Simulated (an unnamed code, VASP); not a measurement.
# Si7Ge in two plane-wave programs

Aim: how closely do two programs agree when they are given the same cell, functional and k mesh? The cell is invented: As first built, before any earlier steps moved the atoms: ordered cell of the SiGe line on the Si structure. It may not be a known or stable phase. The cell comes out of the VASP series on this material, whose earlier steps may have relaxed, scaled or displaced it; both programs get it as it stands.

Main program and level: unnamed code; plane waves, with VASP 6.6.1 beside it; relaxation of cell and atoms at LDA and zone-centre phonons at LDA.

### Step 1. The structure

It takes space group P-43m (No. 215, cubic). Conventional cell: a = 5.426 Å, b = 5.426 Å, c = 5.426 Å, α = 90.00°, β = 90.00°, γ = 90.00°. Nearest to Ge lie 4 Si at 2.37 Å. Nearest to Si lie 3 Si at 2.34 Å and 1 Ge at 2.37 Å. Nearest to Si lie 4 Si at 2.34 Å. As first built, before any earlier steps moved the atoms: ordered cell of the SiGe line on the Si structure. Farther neighbours are not listed.

Structure file:

```xyz
8
Lattice="5.4262 0.0000 0.0000 0.0000 5.4262 0.0000 0.0000 0.0000 5.4262" Properties=species:S:1:pos:R:3 pbc="T T T"
Ge    2.7131    0.0000    2.7131
Si    1.3432    1.3699    1.3432
Si    2.7131    2.7131    0.0000
Si    1.3432    4.0563    4.0829
Si    0.0000    0.0000    0.0000
Si    4.0829    1.3699    4.0829
Si    0.0000    2.7131    2.7131
Si    4.0829    4.0563    1.3432
```

### Step 2. VASP: relaxation of cell and atoms, LDA

The relaxed volume is the usual yardstick between codes: its relative difference is about their pressure difference at one cell divided by the bulk modulus.

Lines of VASP's logs that name or quote its potential files are left out.

The input, INCAR:

```
SYSTEM = Si7Ge
PREC = Accurate
ENCUT = 500
EDIFF = 1E-07
NELM = 100
ISMEAR = 0
SIGMA = 0.03
LREAL = .FALSE.
ALGO = Normal
GGA = CA
NBANDS = 29
LORBIT = 11
LWAVE = .FALSE.
LCHARG = .FALSE.
KPAR = 8
NCORE = 2
IBRION = 2
NSW = 50
ISIF = 3
EDIFFG = -0.003
```

The input, POSCAR:

```
Si7Ge
1.0
    5.4261796241      0.0000000000      0.0000000000
    0.0000000000      5.4261796241      0.0000000000
    0.0000000000      0.0000000000      5.4261796241
Ge Si
1 7
Direct
    0.5000000000      0.0000000000      0.5000000000
    0.2475471977      0.2524528023      0.2475471977
    0.5000000000      0.5000000000      0.0000000000
    0.2475471977      0.7475471977      0.7524528023
    0.0000000000      0.0000000000      0.0000000000
    0.7524528023      0.2524528023      0.7524528023
    0.0000000000      0.5000000000      0.5000000000
    0.7524528023      0.7475471977      0.2475471977
```

The input, KPOINTS:

```
Automatic mesh
0
Gamma
4 4 4
0 0 0
```

PAW data sets: Ge_d and Si (LDA family, release 64).

The run is started by

```console
$ mpirun -np 16 vasp_std
```

Numbers of over 12 decimals in the logs are rounded to 6 here.

What it wrote:

```text
[banner, memory and clock lines left out]
running   16 mpi-ranks, on    1 nodes
 distrk:  each k-point on    2 cores,    8 groups
 distr:  one band on    2 cores,    1 groups

 POSCAR found type information on POSCAR GeSi
 POSCAR found :  2 types and       8 ions
 LDA part: xc-table for (Slater(with rela. corr.)+CA(PZ))
 , standard interpolation
 POSCAR, INCAR and KPOINTS ok, starting setup
 FFT: planning ... GRIDC
 FFT: planning ... GRID_SOFT
 FFT: planning ... GRID
 WAVECAR not read
 entering main loop
       N       E                     dE             d eps       ncg     rms          rms(c)
DAV:   1     0.231765779569E+03    0.23177E+03   -0.17197E+04   721   0.183E+03
DAV:   2    -0.131248552519E+02   -0.24489E+03   -0.23186E+03   638   0.453E+02
DAV:   3    -0.463109178339E+02   -0.33186E+02   -0.32503E+02   677   0.108E+02
DAV:   4    -0.478769980100E+02   -0.15661E+01   -0.15620E+01   774   0.265E+01
DAV:   5    -0.479126375442E+02   -0.35640E-01   -0.35625E-01   777   0.404E+00    0.984E+00
DAV:   6    -0.471912965298E+02    0.72134E+00   -0.38202E-01   673   0.262E+00    0.588E+00
DAV:   7    -0.468632986199E+02    0.32800E+00   -0.71250E-01   656   0.328E+00    0.438E-01
DAV:   8    -0.468642163096E+02   -0.91769E-03   -0.51429E-02   731   0.164E+00    0.178E-01
DAV:   9    -0.468644163499E+02   -0.20004E-03   -0.23652E-03   761   0.320E-01    0.113E-01
DAV:  10    -0.468644534601E+02   -0.37110E-04   -0.34364E-04   697   0.856E-02    0.471E-02
DAV:  11    -0.468644500535E+02    0.34066E-05   -0.27257E-05   751   0.303E-02    0.808E-03
DAV:  12    -0.468644480672E+02    0.19863E-05   -0.52789E-06   697   0.115E-02    0.364E-03
DAV:  13    -0.468644480871E+02   -0.19874E-07   -0.39709E-07   728   0.374E-03
   1 F= -.46864448E+02 E0= -.46864448E+02  d E =-.468644E+02
 curvature:   0.00 expect dE= 0.000E+00 dE for cont linesearch  0.000E+00
 trial: gam= 0.00000 g(F)=  0.475E-06 g(S)=  0.729E-06 ort = 0.000E+00 (trialstep = 0.100E+01)
 search vector abs. value=  0.120E-05
 reached required accuracy - stopping structural energy minimisation
```

From OUTCAR (step 2):

```text
ion  position               nearest neighbor table
   1  0.500  0.000  0.500-   2 2.37   4 2.37   6 2.37   8 2.37
   2  0.248  0.252  0.248-   3 2.34   5 2.34   7 2.34   1 2.37
   3  0.500  0.500  0.000-   2 2.34   4 2.34   6 2.34   8 2.34
   4  0.248  0.748  0.752-   3 2.34   5 2.34   7 2.34   1 2.37
   5  0.000  0.000  0.000-   2 2.34   4 2.34   6 2.34   8 2.34
   6  0.752  0.252  0.752-   3 2.34   5 2.34   7 2.34   1 2.37
   7  0.000  0.500  0.500-   2 2.34   4 2.34   6 2.34   8 2.34
   8  0.752  0.748  0.248-   3 2.34   5 2.34   7 2.34   1 2.37

  LATTYP: Found a simple cubic cell.
 ALAT       =     5.4261796241

 Subroutine GETGRP returns: Found 24 space group operations
 (whereof  8 operations were pure point group operations)

The static configuration has the point symmetry D_2d.
 The point group associated with its full space group is T_d .

 Found     10 irreducible k-points:

   k-points           NKPTS =     10   k-points in BZ     NKDIM =     10   number of bands    NBANDS=     29

   dimension x,y,z NGX =    40 NGY =   40 NGZ =   40
   dimension x,y,z NGXF=    80 NGYF=   80 NGZF=   80

   ENCUT  =  500.0 eV  36.75 Ry    6.06 a.u.   9.89  9.89  9.89*2*pi/ulx,y,z

   NELECT =      42.0000    total number of electrons

 k-points in reciprocal lattice and weights: Automatic mesh
   0.00000000  0.00000000  0.00000000       0.016
   0.25000000  0.00000000  0.00000000       0.094
   0.50000000  0.00000000  0.00000000       0.047
   0.25000000  0.25000000  0.00000000       0.188
   0.50000000  0.25000000  0.00000000       0.188
   0.50000000  0.50000000  0.00000000       0.047
   0.25000000  0.25000000  0.25000000       0.125
   0.50000000  0.25000000  0.25000000       0.188
   0.50000000  0.50000000  0.25000000       0.094
   0.50000000  0.50000000  0.50000000       0.016

 average (electrostatic) potential at core
       1 -73.7940       2 -84.9535       3 -84.8953       4 -84.9535       5 -84.8953
       6 -84.9535       7 -84.8953       8 -84.9535

 E-fermi :   5.9368

 k-point     1 :       0.0000    0.0000    0.0000
  band No.  band energies     occupation
    ...
     17       2.8991      2.00000
     18       2.8991      2.00000
     19       5.8053      2.00000
     20       5.8053      2.00000
     21       5.8053      2.00000
     22       6.0617      0.00000
     23       6.4515      0.00000
     24       6.4515      0.00000
     25       6.4515      0.00000
     26       6.5104      0.00000
    ...

 k-point     2 :       0.2500    0.0000    0.0000
  band No.  band energies     occupation
    ...
     17       3.1317      2.00000
     18       3.1317      2.00000
     19       4.3912      2.00000
     20       4.9824      2.00000
     21       4.9824      2.00000
     22       6.2835      0.00000
     23       7.1826      0.00000
     24       7.5993      0.00000
     25       7.7204      0.00000
     26       7.7204      0.00000
    ...

 k-point     3 :       0.5000    0.0000    0.0000
  band No.  band energies     occupation
    ...
     17       2.2895      2.00000
     18       3.8135      2.00000
     19       3.8135      2.00000
     20       3.9235      2.00000
     21       3.9235      2.00000
     22       6.7383      0.00000
     23       6.9081      0.00000
     24       8.8214      0.00000
     25       8.8404      0.00000
     26       9.9570      0.00000
    ...

  Total       -0.0063475     -0.0063475     -0.0063475      0.0000000      0.0000000     -0.0000000
  in kB       -0.0636546     -0.0636546     -0.0636546      0.0000000      0.0000000     -0.0000000
  external PRESSURE =      -0.0636546 kB  Pullay stress =       0.0000000 kB

  energy-cutoff  :      500.00
  volume of cell :      159.77
      direct lattice vectors                 reciprocal lattice vectors
     5.426179624  0.000000000  0.000000000     0.184291724  0.000000000  0.000000000
     0.000000000  5.426179624  0.000000000     0.000000000  0.184291724  0.000000000
     0.000000000  0.000000000  5.426179624     0.000000000  0.000000000  0.184291724

 POSITION                                       TOTAL-FORCE (eV/Angst)
 -----------------------------------------------------------------------------------
      2.71309      0.00000      2.71309        -0.000000     -0.000000      0.000000
      1.34324      1.36985      1.34324         0.000906     -0.000906      0.000906
      2.71309      2.71309      0.00000        -0.000000      0.000000     -0.000000
      1.34324      4.05633      4.08294         0.000906      0.000906     -0.000906
      0.00000      0.00000      0.00000        -0.000000      0.000000     -0.000000
      4.08294      1.36985      4.08294        -0.000906     -0.000906     -0.000906
      0.00000      2.71309      2.71309        -0.000000      0.000000     -0.000000
      4.08294      4.05633      1.34324        -0.000906      0.000906      0.000906
 -----------------------------------------------------------------------------------
    total drift:                               -0.000000     -0.000000     -0.000000

  FREE ENERGIE OF THE ION-ELECTRON SYSTEM (eV)
  ---------------------------------------------------
  free  energy   TOTEN  =       -46.8644480871 eV

  energy  without entropy=      -46.8644480871  energy(sigma->0) =      -46.86444809

 reached required accuracy - stopping structural energy minimisation

 total charge
# of ion       s       p       d       tot
------------------------------------------
    1        1.121   1.394  10.032  12.547
    2        0.760   0.946   0.000   1.706
    3        0.758   0.956   0.000   1.714
    4        0.760   0.946   0.000   1.706
    5        0.758   0.956   0.000   1.714
    6        0.760   0.946   0.000   1.706
    7        0.758   0.956   0.000   1.714
    8        0.760   0.946   0.000   1.706
--------------------------------------------------
tot          6.435   8.045  10.032  24.511

[... 3 further parts left out ...]
```

CONTCAR:

```
Si7Ge
   1.00000000000000
     5.4261796241000004    0.0000000000000000    0.0000000000000000
     0.0000000000000000    5.4261796241000004    0.0000000000000000
     0.0000000000000000    0.0000000000000000    5.4261796241000004
  Ge              Si
     1     7
Direct
     0.5000000000000000    0.0000000000000000    0.5000000000000000
     0.2475471977000012    0.2524528022999988    0.2475471977000012
     0.5000000000000000    0.5000000000000000    0.0000000000000000
     0.2475471977000012    0.7475471977000012    0.7524528022999988
     0.0000000000000000    0.0000000000000000    0.0000000000000000
     0.7524528022999988    0.2524528022999988    0.7524528022999988
     0.0000000000000000    0.5000000000000000    0.5000000000000000
     0.7524528022999988    0.7475471977000012    0.2475471977000012
```

The run keeps the 24 symmetry operations of its start, so it cannot find a distortion of lower symmetry.

### Step 3. The unnamed code: relaxation of cell and atoms, LDA

The unnamed code runs on its default PAW (the set named soft_2) files.

The same cell, functional (in two slightly different forms), mesh and smearing now go to the unnamed code, which takes its cutoff from its data sets.

The input, input.yaml:

```yaml
crystal:
  lattice:
    - [5.4261796241, 0.0, 0.0]
    - [0.0, 5.4261796241, 0.0]
    - [0.0, 0.0, 5.4261796241]
  atoms:
    - { symbol: Ge, position: [0.5, 0.0, 0.5] }
    - { symbol: Si, position: [0.2475471977, 0.2524528023, 0.2475471977] }
    - { symbol: Si, position: [0.5, 0.5, 0.0] }
    - { symbol: Si, position: [0.2475471977, 0.7475471977, 0.7524528023] }
    - { symbol: Si, position: [0.0, 0.0, 0.0] }
    - { symbol: Si, position: [0.7524528023, 0.2524528023, 0.7524528023] }
    - { symbol: Si, position: [0.0, 0.5, 0.5] }
    - { symbol: Si, position: [0.7524528023, 0.7475471977, 0.2475471977] }
hamiltonian:
  xc: lda
  pseudopotentials: { kind: paw }
kpoints:
  mp_grid: { grid: [4, 4, 4] }
scf:
  occupations: { method: gaussian, width: 0.03 }
relax:
  f_tol: 0.01
  max_steps: 60
  cell: { stress_tol: 0.05 }
output:
  forces: true
  stress: true
  write_density: true
  write_potential: true
  elf: true
  volumetric_format: npy
```

The run is started by

```console
$ dft run input.yaml --threads 4 --pin off --max-ram 9216MiB --backend cpu --events-out ev --progress --plain --runs-dir out
```

What it wrote:

```text
Engine: dft, aarch64-unknown-linux-gnu
Pseudopotentials: kind: paw
Pseudopotential: Ge, paw, valence charge 14, recommended cutoff 420 eV (normal), Ge.paw
Pseudopotential: Si, paw, valence charge 4, recommended cutoff 420 eV (normal), Si.paw
Functional definition: SPW92
  exchange = slater_x
  correlation = pw_c
Crystal: 8 atoms, lattice volume = 159.765 Å³
Basis set: ecut = 420 eV, 3119 PW (Γ)
Bands: 29, of which v1, the nominal top of the filled ones, is band 21 counted from 1 (20 counted from 0)
Symmetry: 24 space group operations
Space group: P-43m (ITA 215), of the structure as read, at distance tolerance 5.4e-5 Å
k-points: 10 of 64 (time reversal used)
Non-local potential: Ge, projectors of the file, l = 0: 2, l = 1: 2, l = 2: 3, l = 3: 1
Non-local potential: Si, projectors of the file, l = 0: 2, l = 1: 2, l = 2: 2
PAW form: soft (Blöchl's): semilocal exchange-correlation on the pseudo side does not see the compensation charge
PAW frozen core: Ge, regenerated for the run's functional, and the local potential with it (the file was generated under x = pbe(κ = 0.804, μ = 0.219515), c = pbe(β = 0.066725))
PAW frozen core: Si, regenerated for the run's functional, and the local potential with it (the file was generated under x = pbe(κ = 0.804, μ = 0.219515), c = pbe(β = 0.066725))
PAW one-centre angular grid: Ge, 590 points (default); XC on 64 Gauss nodes
PAW one-centre angular grid: Si, 110 points (default); XC on 64 Gauss nodes
Initial density: superposition of atomic densities (neutral atoms: chi_scale 0, normalization atom), corrected by the library's trained network
Initial wavefunctions: pseudopotential atomic-orbital guess
Functional: x = slater, c = lda
SCF iter   1: F=—  HF=-8476.212773 eV  |F-HF|=—  |Δ(HF+E_count)|=         —  Δρ=4.34e-3  dr2=2.21e-2  ethr=1.77e-3  ⟨swp⟩=7.4  Hψ=1474  notcnv=0
preconditioner: auto → Resta (q_TF=auto, 2.184 Å⁻¹)  ε∞=5.3  [insulator: Δε(μ)=0.275 eV  Ē_g=7.972 eV  σ=0.030 eV  W_gap=1.00  n_scr=26 (ndim 8)  ℏωp=16.6 eV  f_vac=0.000  D(μ)=0.00/eV (n_scr^D=0)  ε∞_Penn≈5.3]
SCF iter   2: F=—  HF=-8476.207930 eV  |F-HF|=—  |Δ(HF+E_count)|=   4.84e-3  Δρ=2.48e-3  dr2=6.36e-3  ethr=5.26e-5  ⟨swp⟩=1.8  Hψ=390  notcnv=0  defer=6
SCF iter   3: F=—  HF=-8476.206685 eV  |F-HF|=—  |Δ(HF+E_count)|=   1.24e-3  Δρ=5.57e-4  dr2=2.85e-4  ethr=1.52e-5  ⟨swp⟩=2.7  Hψ=471  notcnv=0  defer=6
SCF iter   4: F=—  HF=-8476.206329 eV  |F-HF|=—  |Δ(HF+E_count)|=   3.56e-4  Δρ=1.98e-4  dr2=4.23e-5  ethr=6.78e-7  ⟨swp⟩=2.0  Hψ=468  notcnv=0  defer=6
SCF iter   5: F=—  HF=-8476.206322 eV  |F-HF|=—  |Δ(HF+E_count)|=   6.63e-6  Δρ=7.50e-5  dr2=5.43e-6  ethr=1.01e-7  ⟨swp⟩=2.5  Hψ=396  notcnv=0  defer=6
SCF iter   6: F=—  HF=-8476.206318 eV  |F-HF|=—  |Δ(HF+E_count)|=   4.72e-6  Δρ=1.89e-5  dr2=4.67e-7  ethr=1.29e-8  ⟨swp⟩=2.2  Hψ=399  notcnv=0  defer=6
SCF iter   7: F=-8476.206317 eV  HF=-8476.206317 eV  |F-HF|=1.22e-8  |Δ(HF+E_count)|=   1.32e-7  Δρ=3.15e-6  dr2=1.06e-8  ethr=2.38e-10  ⟨swp⟩=8.0  Hψ=1762  notcnv=0
SCF 1 converged in 7 iterations: F = -8476.206317 eV  dr2 = 1.06e-8
  greatest PAW one-centre occupation: 0.998 electrons in one spin orbital (limit 2), on the Ge atom at site 0 (counted from 0), in its partial waves of l = 2
relax step   1: F+E_penalty+E_count = -8476.20631749 eV  Δ(F+E_penalty+E_count) = +0.000e0 eV  max|allowed force component| = 3.806e-3 eV/Å  Δτ_max = 0.0000 Å  P = -0.053 GPa  Ω = 159.765 Å³  (7 SCF iters, dr2 threshold 1.00e-7 eV, accepted)
[...]
relax step   2: F+E_penalty+E_count = -8476.20635634 eV  Δ(F+E_penalty+E_count) = -3.886e-5 eV  max|allowed force component| = 1.720e-4 eV/Å  Δτ_max = 0.0004 Å  P = -0.010 GPa  Ω = 159.693 Å³  energy of the carried Pulay correction = +1.932e-5 eV  (4 SCF iters, dr2 threshold 7.00e-9 eV, accepted)
[...]
relax step   3: F+E_penalty+E_count = -8476.20635634 eV  Δ(F+E_penalty+E_count) = -8.567e-10 eV  max|allowed force component| = 1.718e-4 eV/Å  Δτ_max = 0.0000 Å  P = -0.011 GPa  Ω = 159.693 Å³  stress off target by 1.05e-2 GPa  SCF on the basis re-selected at this cell (its energy is not comparable with the rows above)  (4 SCF iters)
basis re-selected at this cell: Δ(F+E_penalty+E_count) = -8.567e-10 eV, ΔP = -0.000 GPa vs the last step (what re-selecting the basis moved, of the pressure what is left beyond the Pulay correction that the steps carried, after the strain that the cell walked since its last selection, with what the two solves' SCF thresholds leave and, on support functions, any second-order correction that the steps lacked; it is no  [...]
SCF converged after 4 iterations
Free energy (F): -8476.206356 eV
Harris-Foulkes:  -8476.206356 eV  (|F-HF|=1.46e-11)
Internal energy: -8476.206356 eV  (E = F + TS)
E sigma→0 (E₀):  -8476.206356 eV
Fermi energy:    6.687599 eV
--- Per-component energies (eV) ---
  E_band       = -133.519765
  E_kinetic    = 397.662791
  E_local      = -3217.384282  (includes V_loc(G=0)·N_el)
  E_nonlocal   = 612.064157
  E_hartree    = 1404.683505
  E_xc         = -460.044156
  E_vxc        = -396.594224  (∫ρ·V_xc dr)
  E_paw        = -5345.168299  (= ΣΔE_a)
  E_vpaw       = -338.635365  (= ΣTr[D̂ρ^β])
  E_aug_tail   = 0.000380  (compensation charges beyond the density's cutoff)
  E_ewald      = -1870.519094
  E_core_change = 2.498641  (= ΣΔE_core)
  E_smearing   = -0.000000  (= −TS)
  E_closure    = -0.000000  (closes the sum)
  Σ components = -8476.206356   (vs F -8476.206356, Δ=0.00e0)
--- Forces (eV/Å), atoms counted from 1 ---
  atom   1  Ge     0.00000000     0.00000000    -0.00000000
  atom   2  Si    -0.00017178     0.00017178    -0.00017178
  atom   3  Si     0.00000000     0.00000000    -0.00000000
  atom   4  Si    -0.00017178    -0.00017178     0.00017178
  atom   5  Si     0.00000000     0.00000000    -0.00000000
  atom   6  Si     0.00017178     0.00017178     0.00017178
  atom   7  Si     0.00000000     0.00000000    -0.00000000
  atom   8  Si     0.00017178    -0.00017178    -0.00017178
  max |Σ_I F_I| component: 1.11e-16 eV/Å
--- Stress (GPa, compression-positive) ---
       -0.010538      -0.000000       0.000000
       -0.000000      -0.010538       0.000000
        0.000000       0.000000      -0.010538
  P = ⅓ Tr σ = -0.0105 GPa (-0.105 kbar)
--- Band table (eV; the first three rows and the last of 10) ---
  k-point 0: bands = [... 17 lower, 3.6506, 6.5572, 6.5572, 6.5572, 6.8143, 7.2042, 7.2042, 7.2042, ... 4 higher]
  k-point 1: bands = [... 17 lower, 3.8832, 5.1363, 5.7342, 5.7342, 7.0355, 7.9363, 8.3514, 8.4733, ... 4 higher]
  k-point 2: bands = [... 17 lower, 4.5657, 4.5657, 4.6748, 4.6748, 7.4904, 7.6602, 9.5739, 9.5916, ... 4 higher]
  k-point 9: bands = [... 17 lower, 5.2749, 5.4397, 5.4397, 5.4397, 7.5303, 8.0012, 8.0012, 8.0012, ... 4 higher]
--- Relaxed structure (2 steps of the walk, 2 accepted, 1 SCFs on fresh bases) ---
  F+E_penalty+E_count = -8476.20635634 eV   max|allowed force component| = 1.718e-4 eV/Å   (the final SCF, on the basis selected at the relaxed cell)
  cell:  # Å, volume = 159.6928 Å³
    - [5.425359, 0, 0]
    - [0, 5.425359, 0]
    - [0, 0, 5.425359]
  atoms:
    - { symbol: Ge, position: [0.5, 0, 0.5] }
    - { symbol: Si, position: [0.247591, 0.252409, 0.247591] }
    - { symbol: Si, position: [0.5, 0.5, 0] }
    - { symbol: Si, position: [0.247591, 0.747591, 0.752409] }
    - { symbol: Si, position: [0, 0, 0] }
    - { symbol: Si, position: [0.752409, 0.252409, 0.752409] }
    - { symbol: Si, position: [0, 0.5, 0.5] }
    - { symbol: Si, position: [0.752409, 0.747591, 0.247591] }
```

It took 2.7 s on 4 threads of Arm Neoverse V2, shared host; peak memory 0.42 GiB; 9.8 s of CPU time.

### Step 4. Side by side

Known differences besides the PAW data sets themselves: the two LDA forms differ slightly; both relaxations stop at a tolerance, which leaves soft axes loose, and VASP keeps its plane-wave basis; the cutoff is 420 eV in the unnamed code and 500 eV in VASP; the unnamed code makes its cores anew for this functional, VASP keeps those of its LDA data sets; the unnamed code adds a Pulay correction to the stress that steers its cell, VASP none. Total energies have different zeros and are not compared.

The two programs side by side:

```
                                         quantity  unnamed   VASP  difference
                                      volume (Å³)  159.69  159.77     -0.05 %
edge a after relaxation, in the typed setting (Å)   5.425   5.426     -0.01 %
```

The walks stopped with -0.01 GPa left in the unnamed code and -0.01 GPa in VASP; each walk ends within a tolerance, so the volume difference is uncertain by about these residues over the bulk modulus, most in soft cells.

(Continued in part 2 of 2.)

[Lines on the potential files, build, host, timing and source positions are cut from VASP's logs without a mark.]

[Logs are printed without paths, hosts, clocks, repeated set-up lines and the standing remarks that a program may print on its own settings, such as how far it seeks lower states.]

[Hosts, paths, dates, database ids (printed as entryN), source tags and the programs' standing remarks are cut or masked in the printed files.]
